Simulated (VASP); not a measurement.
All values below come from PBEsol GGA, VASP's PBE PAW potentials (set 64) (plane waves; VASP).

Input for VASP

File KPOINTS:
```
Automatic mesh
0
Gamma
7 7 5
0 0 0
```

### POSCAR
```
SiC
1.0
  3.0213262800   0.0000000000   0.0000000000
  0.0000000000   3.0213262800   0.0000000000
  0.0000000000   0.0000000000   4.4297600000
Si C
2 2
Cart
  0.0000000000   0.0000000000   0.0000000000
  1.5106631400   1.5106631400   2.2148800000
  1.5106631400   0.0000000000   1.1074400000
  0.0000000000   1.5106631400   3.3223200000
```

**INCAR**
```
SYSTEM = SiC
PREC = Accurate
ENCUT = 620
EDIFF = 1E-6
NELM = 100
ALGO = Normal
LREAL = .FALSE.
LASPH = .TRUE.
ISMEAR = 0
SIGMA = 0.05
GGA = PS
LWAVE = .FALSE.
LCHARG = .FALSE.
IBRION = 2
ISIF = 3
NSW = 30
EDIFFG = -0.01
LATTICE_CONSTRAINTS = .FALSE. .FALSE. .TRUE.
```

POTCAR, in this order: Si C (PBE.64 set). Program: vasp_std.

Output

### OSZICAR
```
       N       E                     dE             d eps       ncg     rms          rms(c)
DAV:   1     0.402758522238E+02    0.40276E+02   -0.81980E+03   720   0.135E+03
DAV:   2    -0.323983901784E+02   -0.72674E+02   -0.66860E+02  1096   0.207E+02
DAV:   3    -0.354774672308E+02   -0.30791E+01   -0.30633E+01   928   0.412E+01
DAV:   4    -0.355091496176E+02   -0.31682E-01   -0.31661E-01   896   0.497E+00
DAV:   5    -0.355096573870E+02   -0.50777E-03   -0.50771E-03   916   0.592E-01    0.127E+01
DAV:   6    -0.319456530564E+02    0.35640E+01   -0.10017E+01   876   0.203E+01    0.583E+00
DAV:   7    -0.318147549684E+02    0.13090E+00   -0.10211E+00   948   0.665E+00    0.244E+00
DAV:   8    -0.317871650744E+02    0.27590E-01   -0.61528E-02   852   0.178E+00    0.516E-01
DAV:   9    -0.317846248043E+02    0.25403E-02   -0.79290E-03   892   0.635E-01    0.126E-01
DAV:  10    -0.317847201593E+02   -0.95355E-04   -0.47372E-04   888   0.170E-01    0.555E-02
DAV:  11    -0.317847214190E+02   -0.12597E-05   -0.29738E-05   896   0.509E-02    0.134E-02
DAV:  12    -0.317847216675E+02   -0.24849E-06   -0.33183E-06   860   0.122E-02
   1 F= -.31784722E+02 E0= -.31784722E+02  d E =-.317847E+02
       N       E                     dE             d eps       ncg     rms          rms(c)
DAV:   1    -0.317854130948E+02   -0.69168E-03   -0.20952E-02   864   0.137E+00    0.121E-01
DAV:   2    -0.317852554740E+02    0.15762E-03   -0.57935E-04   856   0.202E-01    0.641E-02
DAV:   3    -0.317851945538E+02    0.60920E-04   -0.13793E-04   900   0.851E-02    0.112E-02
DAV:   4    -0.317851911222E+02    0.34316E-05   -0.13625E-05   876   0.263E-02    0.499E-03
DAV:   5    -0.317851910337E+02    0.88574E-07   -0.85185E-07   552   0.750E-03
   2 F= -.31785191E+02 E0= -.31785191E+02  d E =-.469366E-03
       N       E                     dE             d eps       ncg     rms          rms(c)
DAV:   1    -0.317852696326E+02   -0.78510E-04   -0.13492E-03   860   0.347E-01    0.310E-02
DAV:   2    -0.317852583356E+02    0.11297E-04   -0.37480E-05   856   0.515E-02    0.165E-02
DAV:   3    -0.317852536083E+02    0.47272E-05   -0.91767E-06   884   0.218E-02    0.292E-03
DAV:   4    -0.317852532235E+02    0.38486E-06   -0.85325E-07   468   0.687E-03
   3 F= -.31785253E+02 E0= -.31785253E+02  d E =-.531556E-03
```

### OUTCAR
```
------------------------ aborting loop because EDIFF is reached ----------------------------------------
  FORCE on cell =-STRESS in cart. coord.  units (eV):
  Direction    XX          YY          ZZ          XY          YZ          ZX
  --------------------------------------------------------------------------------------
  Total        2.2823482      2.2823482      0.0028375      0.0000000     -0.0000000      0.0000000
  in kB       90.7108972     90.7108972      0.1127744      0.0000000     -0.0000000      0.0000000
  external PRESSURE =      60.5115229 kB  Pullay stress =       0.0000000 kB
  volume of cell :       40.31
      direct lattice vectors                 reciprocal lattice vectors
     3.021326280  0.000000000  0.000000000     0.330980473  0.000000000  0.000000000
     0.000000000  3.021326280  0.000000000     0.000000000  0.330980473  0.000000000
     0.000000000  0.000000000  4.416088420     0.000000000  0.000000000  0.226444741
  FREE ENERGIE OF THE ION-ELECTRON SYSTEM (eV)
  ---------------------------------------------------
  free  energy   TOTEN  =       -31.7852532235 eV

  energy  without entropy=      -31.7852532235  energy(sigma->0) =      -31.78525322

 reached required accuracy - stopping structural energy minimisation
```
(Selected blocks of OUTCAR.)

File CONTCAR:
```
SiC
   1.00000000000000
     3.0213262799999998    0.0000000000000000    0.0000000000000000
     0.0000000000000000    3.0213262799999998    0.0000000000000000
     0.0000000000000000    0.0000000000000000    4.4160884199284949
  Si              C
     2     2
Direct
     0.0000000000000000    0.0000000000000000    0.0000000000000000
     0.5000000000000000    0.5000000000000000    0.5000000000000000
     0.5000000000000000    0.0000000000000000    0.2500000000000000
     0.0000000000000000    0.5000000000000000    0.7500000000000000
```

The compound is SiC in the zinc blende structure. This cell is a film held at an in-plane strain of -2 % and -2 %. Symmetry was kept, so distortions that lower it aren't found.
